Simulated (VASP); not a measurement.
# Band edges against the vacuum: F-terminated Ge(111), part 2 of 3

Where do the bulk band edges lie against the vacuum outside F-terminated Ge(111)?

VASP 6.6.1, plane waves and PAW; the level of theory is named at each step.

So far. Step 3 (Relax the host again, on a new basis): The start already met the threshold, so nothing moved. Step 4 (Band edges of the bulk): The run ends at a pressure of -0.19 GPa.

## Step 5: Surface relaxation

This step: PBE; plane waves and PAW (Ge, H, F) (VASP 6.6.1).

System of this step: F-terminated Ge(111). The cell holds 12 atoms: 10 Ge, 1 H and 1 F. Cell: a = 4.094 Å, b = 4.094 Å, c = 33.515 Å, α = 90.0°, β = 90.0°, γ = 60.0°. It derives from Ge. 10 layers of Ge at this functional's lattice, F on top and H below. Vacuum lies along c.

All atoms relax at the fixed cell.

The input, INCAR:

```
SYSTEM = Ge10HF
PREC = Normal
ENCUT = 440
EDIFF = 1E-05
NELM = 120
ISMEAR = 0
SIGMA = 0.03
LREAL = .FALSE.
ALGO = Fast
GGA = PE
NBANDS = 36
LORBIT = 11
LWAVE = .FALSE.
LCHARG = .FALSE.
KPAR = 4
IBRION = 2
NSW = 60
ISIF = 2
EDIFFG = -0.03
POTIM = 0.4
MAXMIX = 40
IDIPOL = 3
LDIPOL = .TRUE.
DIPOL = 0.5 0.5 0.498
```

The input, POSCAR:

```
Ge10HF
1.0
    4.0936498922      0.0000000000      0.0000000000
    2.0468249461      3.5452048009      0.0000000000
    0.0000000000      0.0000000000     33.5154173472
Ge H F
10 1 1
Direct
    0.3333333300      0.3333333300      0.2852418600
    0.6666666700      0.6666666700      0.3101740500
    0.6666666700      0.6666666700      0.3849706200
    0.0000000000      0.0000000000      0.4099028200
    0.0000000000      0.0000000000      0.4846993900
    0.3333333300      0.3333333300      0.5096315800
    0.3333333300      0.3333333300      0.5844281500
    0.6666666700      0.6666666700      0.6093603400
    0.6666666700      0.6666666700      0.6841569200
    0.0000000000      0.0000000000      0.7090891100
    0.3333333300      0.3333333300      0.2386961200
    0.0000000000      0.0000000000      0.7613038800
```

The input, KPOINTS:

```
Automatic mesh
0
Gamma
9 9 1
0 0 0
```

The projector-augmented-wave data sets are Ge, H and F (PBE family, release 64).

Launch:

```console
$ mpirun -np 4 vasp_std
```

The program printed:

```text
[banner, memory and clock lines left out]
running    4 mpi-ranks, on    1 nodes
 distrk:  each k-point on    1 cores,    4 groups
 distr:  one band on    1 cores,    1 groups

 POSCAR found type information on POSCAR GeH F
 POSCAR found :  3 types and      12 ions
 LDA part: xc-table for (Slater+PW92), standard interpolation
 POSCAR, INCAR and KPOINTS ok, starting setup
 FFT: planning ... GRIDC
 FFT: planning ... GRID_SOFT
 FFT: planning ... GRID
 WAVECAR not read
 entering main loop
       N       E                     dE             d eps       ncg     rms          rms(c)
DAV:   1     0.264356097259E+03    0.26436E+03   -0.14894E+04   864   0.881E+02
DAV:   2    -0.198191801941E+02   -0.28418E+03   -0.27152E+03  1208   0.175E+02
DAV:   3    -0.529529813421E+02   -0.33134E+02   -0.32633E+02  1056   0.658E+01
DAV:   4    -0.538590665771E+02   -0.90609E+00   -0.89962E+00  1116   0.118E+01
DAV:   5    -0.538834162703E+02   -0.24350E-01   -0.24335E-01  1172   0.174E+00    0.870E+00
RMM:   6    -0.526785296055E+02    0.12049E+01   -0.37200E+00   864   0.665E+00    0.464E+00
RMM:   7    -0.525206786884E+02    0.15785E+00   -0.44176E-01   864   0.227E+00    0.247E+00
RMM:   8    -0.525798859723E+02   -0.59207E-01   -0.29144E-01   872   0.194E+00    0.801E-01
RMM:   9    -0.524653054070E+02    0.11458E+00   -0.62122E-02   905   0.859E-01    0.298E-01
RMM:  10    -0.524622156276E+02    0.30898E-02   -0.12963E-02   889   0.416E-01    0.135E-01
RMM:  11    -0.524628896098E+02   -0.67398E-03   -0.48999E-03   923   0.241E-01    0.692E-02
RMM:  12    -0.524631050930E+02   -0.21548E-03   -0.11820E-03   894   0.122E-01    0.274E-02
RMM:  13    -0.524632327874E+02   -0.12769E-03   -0.38590E-04   895   0.682E-02    0.176E-02
RMM:  14    -0.524633860677E+02   -0.15328E-03   -0.22682E-04   843   0.489E-02    0.132E-02
RMM:  15    -0.524634596570E+02   -0.73589E-04   -0.95074E-05   765   0.277E-02    0.845E-03
RMM:  16    -0.524635511051E+02   -0.91448E-04   -0.65447E-05   710   0.227E-02    0.530E-03
RMM:  17    -0.524635869710E+02   -0.35866E-04   -0.20119E-05   642   0.122E-02    0.356E-03
RMM:  18    -0.524636240001E+02   -0.37029E-04   -0.82387E-06   579   0.783E-03    0.231E-03
RMM:  19    -0.524636515469E+02   -0.27547E-04   -0.43450E-06   530   0.600E-03    0.180E-03
RMM:  20    -0.524636714520E+02   -0.19905E-04   -0.21466E-06   421   0.403E-03    0.774E-04
RMM:  21    -0.524636736279E+02   -0.21759E-05   -0.46373E-07   346   0.312E-03
   1 F= -.52463674E+02 E0= -.52463452E+02  d E =-.524637E+02
 curvature:   0.00 expect dE= 0.000E+00 dE for cont linesearch  0.000E+00
 trial: gam= 0.00000 g(F)=  0.103E+00 g(S)=  0.000E+00 ort = 0.000E+00 (trialstep = 0.100E+01)
 search vector abs. value=  0.103E+00
 bond charge predicted
       N       E                     dE             d eps       ncg     rms          rms(c)
DAV:   1    -0.524495488836E+02    0.14123E-01   -0.88501E+00   936   0.141E+01    0.748E-01
RMM:   2    -0.524719383293E+02   -0.22389E-01   -0.29233E-01   885   0.250E+00    0.441E-01
RMM:   3    -0.524681666431E+02    0.37717E-02   -0.44506E-02   902   0.106E+00    0.189E-01
RMM:   4    -0.524665139156E+02    0.16527E-02   -0.12245E-02   920   0.490E-01    0.711E-02
RMM:   5    -0.524668499093E+02   -0.33599E-03   -0.30215E-03   965   0.234E-01    0.411E-02
RMM:   6    -0.524671216188E+02   -0.27171E-03   -0.50401E-04   873   0.957E-02    0.135E-02
RMM:   7    -0.524672727233E+02   -0.15110E-03   -0.15410E-04   839   0.476E-02    0.650E-03
RMM:   8    -0.524674829004E+02   -0.21018E-03   -0.60508E-05   733   0.283E-02    0.402E-03
RMM:   9    -0.524675250965E+02   -0.42196E-04   -0.17744E-05   622   0.138E-02    0.264E-03
RMM:  10    -0.524675827030E+02   -0.57607E-04   -0.10280E-05   589   0.101E-02    0.166E-03
RMM:  11    -0.524675991720E+02   -0.16469E-04   -0.32585E-06   508   0.553E-03    0.776E-04
RMM:  12    -0.524676074480E+02   -0.82761E-05   -0.11668E-06   384   0.358E-03
   2 F= -.52467607E+02 E0= -.52467382E+02  d E =-.393382E-02
[... from here on, the cycles between the ionic steps are left out ...]
   3 F= -.52488698E+02 E0= -.52488488E+02  d E =-.250248E-01
   4 F= -.52493460E+02 E0= -.52493248E+02  d E =-.476200E-02
   5 F= -.52494897E+02 E0= -.52494680E+02  d E =-.619844E-02
   6 F= -.52498008E+02 E0= -.52497778E+02  d E =-.311110E-02
   7 F= -.52498668E+02 E0= -.52498425E+02  d E =-.377077E-02
   8 F= -.52499598E+02 E0= -.52499353E+02  d E =-.930558E-03
   9 F= -.52500068E+02 E0= -.52499819E+02  d E =-.140035E-02
  10 F= -.52500361E+02 E0= -.52500111E+02  d E =-.292864E-03
  11 F= -.52500372E+02 E0= -.52500122E+02  d E =-.303589E-03
 curvature:  -1.04 expect dE=-0.416E-03 dE for cont linesearch -0.559E-05
 trial: gam= 0.74734 g(F)=  0.401E-03 g(S)=  0.000E+00 ort = 0.615E-04 (trialstep = 0.121E+01)
 search vector abs. value=  0.885E-03
 bond charge predicted
       N       E                     dE             d eps       ncg     rms          rms(c)
DAV:   1    -0.525006895093E+02   -0.32054E-03   -0.19901E-02   880   0.698E-01    0.369E-02
RMM:   2    -0.525006766649E+02    0.12844E-04   -0.79864E-04   870   0.118E-01    0.230E-02
RMM:   3    -0.525006840653E+02   -0.74004E-05   -0.17414E-04   883   0.557E-02    0.314E-02
RMM:   4    -0.525007370097E+02   -0.52944E-04   -0.53080E-05   753   0.290E-02    0.326E-02
RMM:   5    -0.525007305295E+02    0.64802E-05   -0.12082E-05   556   0.143E-02
  12 F= -.52500731E+02 E0= -.52500475E+02  d E =-.358937E-03
 trial-energy change:   -0.000359  1 .order   -0.000369   -0.000539   -0.000198
 step:   1.9084(harm=  1.9084)  dis= 0.00404  next Energy=   -52.500798 (dE=-0.426E-03)
 reached required accuracy - stopping structural energy minimisation
```

Elapsed: 4.5 min, on 4 MPI ranks of Intel Xeon Platinum 8375C at 2.90GHz (Ice Lake), shared host; peak memory 1.8 GiB.

OUTCAR, selected parts (step 5):

```text
   k-points           NKPTS =     12   k-points in BZ     NKDIM =     12   number of bands    NBANDS=     36

   ENCUT  =  440.0 eV  32.34 Ry    5.69 a.u.   7.00  7.00 57.32*2*pi/ulx,y,z

   NELECT =      48.0000    total number of electrons

 dipolmoment           0.000000      0.000000      0.230183 electrons x Angstroem

 E-fermi :  -1.1606

 k-point     1 :       0.0000    0.0000    0.0000
  band No.  band energies     occupation
    ...
     21      -1.4476      2.00000
     22      -1.4476      2.00000
     23      -1.1868      1.78226
     24      -1.1635      1.10887
     25      -1.1635      1.10886
     26      -1.0601      0.00000
     27      -0.9148      0.00000
     28      -0.6662      0.00000
     29      -0.4619      0.00000
     30       1.1412      0.00000
    ...

  Total       -0.1663931     -0.1663931     -1.3066943     -0.0000000     -0.0000000      0.0000000
  in kB       -0.5480865     -0.5480865     -4.3041551     -0.0000000     -0.0000000      0.0000000
  external PRESSURE =      -1.8001094 kB  Pullay stress =       0.0000000 kB

 POSITION                                       TOTAL-FORCE (eV/Angst)
 -----------------------------------------------------------------------------------
      2.04682      1.18173      9.59893         0.000000     -0.000000      0.016339
      4.09365      2.36347     10.38837        -0.000000      0.000000      0.014243
      4.09365      2.36347     12.88541         0.000000      0.000000      0.018799
      6.14047      3.54520     13.72614         0.000000     -0.000000      0.013459
      0.00000      0.00000     16.23675         0.000000      0.000000      0.019847
      2.04682      1.18173     17.08308         0.000000     -0.000000     -0.006812
      2.04682      1.18173     19.59569        -0.000000     -0.000000     -0.025640
      4.09365      2.36347     20.44339         0.000000      0.000000     -0.019756
      4.09365      2.36347     22.95277        -0.000000     -0.000000     -0.016752
      0.00000      0.00000     23.71160        -0.000000      0.000000     -0.015334
      2.04682      1.18173      8.02661         0.000000     -0.000000      0.010671
      0.00000      0.00000     25.49376        -0.000000     -0.000000     -0.009063
 -----------------------------------------------------------------------------------
    total drift:                                0.000013      0.000007      0.000598

  FREE ENERGIE OF THE ION-ELECTRON SYSTEM (eV)
  ---------------------------------------------------
  free  energy   TOTEN  =       -52.5007305295 eV

  energy  without entropy=      -52.5002187437  energy(sigma->0) =      -52.50047464

 vacuum level on the upper side and lower side of the slab         5.932         3.107

[... 1 part as in an earlier step ...]

[... 15 further parts left out ...]
```

CONTCAR:

```
Ge10HF
   1.00000000000000
     4.0936498922000002    0.0000000000000000    0.0000000000000000
     2.0468249461000001    3.5452048009000001    0.0000000000000000
     0.0000000000000000    0.0000000000000000   33.5154173471999997
  Ge              H               F
    10     1     1
Direct
     0.3333333300000021    0.3333333300000021    0.2864035274228249
     0.6666666699999979    0.6666666699999979    0.3099580595351524
     0.6666666699999979    0.6666666699999979    0.3844620839548584
     1.0000000000000000    1.0000000000000000    0.4095470270836126
     0.0000000000000000    0.0000000000000000    0.4844562558627213
     0.3333333300000021    0.3333333300000021    0.5097082331695243
     0.3333333300000021    0.3333333300000021    0.5846767688520432
     0.6666666699999979    0.6666666699999979    0.6099697396926855
     0.6666666699999979    0.6666666699999979    0.6848420136275560
     0.0000000000000000    0.0000000000000000    0.7074833474650462
     0.3333333300000021    0.3333333300000021    0.2394900490103541
     0.0000000000000000    0.0000000000000000    0.7606577343236205
```

The run keeps the 6 symmetry operations of its start, so it cannot find a distortion of lower symmetry.

Relaxation path:

```csv
step,energy less that of the first step (eV),largest force (eV/Å)
1,0.0000,1.2454
2,-0.0039,1.1252
3,-0.0250,0.2669
4,-0.0298,0.1609
5,-0.0312,0.2352
6,-0.0343,0.1019
7,-0.0350,0.1014
8,-0.0359,0.0655
9,-0.0364,0.0625
10,-0.0367,0.0963
11,-0.0367,0.0698
12,-0.0371,0.0256
```

The atoms that moved most (Å):

```csv
atom,dx,dy,dz,length
Ge10,0.000,0.000,-0.054,0.054
Ge1,0.000,0.000,0.039,0.039
H11,0.000,0.000,0.027,0.027
Ge9,0.000,0.000,0.023,0.023
F12,0.000,0.000,-0.022,0.022
Ge8,0.000,0.000,0.020,0.020
Ge3,0.000,0.000,-0.017,0.017
Ge4,0.000,0.000,-0.012,0.012
```

The relaxed structure:

```xyz
12
Lattice="4.0936 0.0000 0.0000 2.0468 3.5452 0.0000 0.0000 0.0000 33.5154" Properties=species:S:1:pos:R:3
Ge    2.0468    1.1817    9.5989
Ge    4.0936    2.3635   10.3884
Ge    4.0936    2.3635   12.8854
Ge    0.0000    0.0000   13.7261
Ge    0.0000    0.0000   16.2368
Ge    2.0468    1.1817   17.0831
Ge    2.0468    1.1817   19.5957
Ge    4.0936    2.3635   20.4434
Ge    4.0936    2.3635   22.9528
Ge    0.0000    0.0000   23.7116
H     2.0468    1.1817    8.0266
F     0.0000    0.0000   25.4938
```

This step gave:

- electronic cycles: 90
- electrons: 48
- free energy (TOTEN): -52.5007 eV
- energy at zero smearing: -52.5005 eV
- Fermi energy: -1.161 eV
- dipole moment: 0, 0, 0.2302 e·Å

The run ended after 12 ionic steps, 0.037 eV below its first step, once the forces on the free atoms met EDIFFG = -0.03.

VASP counts the dipole in electrons times Å, so a positive number points the physical dipole along −c.

(Continued in part 3 of 3.)

[Lines on the potential files, build, host, timing and source positions are cut from VASP's logs without a mark.]

[Logs are printed without paths, hosts, clocks, repeated set-up lines and the standing remarks that a program may print on its own settings, such as how far it seeks lower states.]

[Hosts, paths, dates, database ids (printed as entryN), source tags and the programs' standing remarks are cut or masked in the printed files.]

[Runs that stopped without an error message from VASP are left out.]

[In band tables of VASP the shares of atoms and orbitals are scaled to a sum of 1 inside the atoms' spheres.]
